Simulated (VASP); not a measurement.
OSZICAR of a VASP run on MnO2 (space group P4_2/mnm):

**OSZICAR**
```
       N       E                     dE             d eps       ncg     rms          rms(c)
DAV:   1     0.639257129497E+03    0.63926E+03   -0.28114E+04  6792   0.180E+03
DAV:   2     0.469993865495E+01   -0.63456E+03   -0.57950E+03  7457   0.521E+02
DAV:   3    -0.549563813899E+02   -0.59656E+02   -0.58628E+02  6934   0.170E+02
DAV:   4    -0.563270430596E+02   -0.13707E+01   -0.13658E+01  7068   0.258E+01
DAV:   5    -0.563468816682E+02   -0.19839E-01   -0.19828E-01  7098   0.328E+00    0.410E+01
DAV:   6    -0.478395854966E+02    0.85073E+01   -0.10316E+02  7578   0.109E+02    0.463E+01
DAV:   7    -0.436180978733E+02    0.42215E+01   -0.49944E+01  7008   0.875E+01    0.176E+01
DAV:   8    -0.423731208638E+02    0.12450E+01   -0.44713E+00  6767   0.229E+01    0.760E+00
DAV:   9    -0.423866622021E+02   -0.13541E-01   -0.97986E-01  8108   0.116E+01    0.449E+00
DAV:  10    -0.423624783224E+02    0.24184E-01   -0.40563E-01  7026   0.700E+00    0.210E+00
DAV:  11    -0.423732315748E+02   -0.10753E-01   -0.25280E-02  6738   0.111E+00    0.617E-01
DAV:  12    -0.423751048579E+02   -0.18733E-02   -0.12005E-03  7325   0.317E-01    0.276E-01
DAV:  13    -0.423752303949E+02   -0.12554E-03   -0.11314E-03  7758   0.320E-01    0.112E-01
DAV:  14    -0.423754552158E+02   -0.22482E-03   -0.38771E-04  8270   0.225E-01    0.768E-02
DAV:  15    -0.423754880672E+02   -0.32851E-04   -0.12871E-04  6754   0.759E-02    0.609E-02
DAV:  16    -0.423754811865E+02    0.68807E-05   -0.23258E-05  6763   0.530E-02    0.248E-02
DAV:  17    -0.423754857767E+02   -0.45902E-05   -0.16630E-05  7087   0.437E-02    0.111E-02
DAV:  18    -0.423754860059E+02   -0.22918E-06   -0.26043E-06  4493   0.118E-02
   1 F= -.42375486E+02 E0= -.42375256E+02  d E =-.423755E+02  mag=     6.0701
       N       E                     dE             d eps       ncg     rms          rms(c)
DAV:   1    -0.423801854960E+02   -0.46997E-02   -0.11544E-01  6641   0.321E+00    0.721E-01
DAV:   2    -0.423792703892E+02    0.91511E-03   -0.27377E-02  6670   0.240E+00    0.108E+00
DAV:   3    -0.423760655097E+02    0.32049E-02   -0.62950E-03  7504   0.119E+00    0.190E-01
DAV:   4    -0.423758734387E+02    0.19207E-03   -0.26036E-03  6660   0.283E-01    0.121E-01
DAV:   5    -0.423757611949E+02    0.11224E-03   -0.28684E-04  7359   0.213E-01    0.485E-02
DAV:   6    -0.423757506615E+02    0.10533E-04   -0.17394E-04  6749   0.980E-02    0.268E-02
DAV:   7    -0.423757477995E+02    0.28619E-05   -0.15259E-05  7364   0.285E-02    0.109E-02
DAV:   8    -0.423757480124E+02   -0.21292E-06   -0.30409E-06  5299   0.102E-02
   2 F= -.42375748E+02 E0= -.42375513E+02  d E =-.262007E-03  mag=     6.0776
```

**Question.** Which electronic solver shows in the log?

**Answer.** It is blocked Davidson (ALGO = Normal, or the opening steps of other solvers). The INCAR had ALGO = Normal.

**Question.** How was spin treated?

**Answer.** Collinear spin (ISPIN = 2): the summary line carries one mag value, 6.08 μB in the cell.

**Question.** Can the final energy be trusted as converged?

**Answer.** The run converged. It stopped with EDIFF = 1E-6, NELM = 100, NSW = 60 and EDIFFG = -0.02 after 2 ionic steps (PBE GGA + U (Dudarev), plane waves, VASP's PBE PAW potentials (set 64)). The run has a spin-polarised start. It ends ferromagnetic. Other spin orders were not tried in this run.

The structure comes from a computed database's MnO2 entry (P4_2/mnm); how it stands against other phases isn't given here. This run relaxes it. Symmetry was kept, so distortions that lower it aren't found. The start is the result of an earlier pass. A gapless solution with U can be a metastable orbital state.
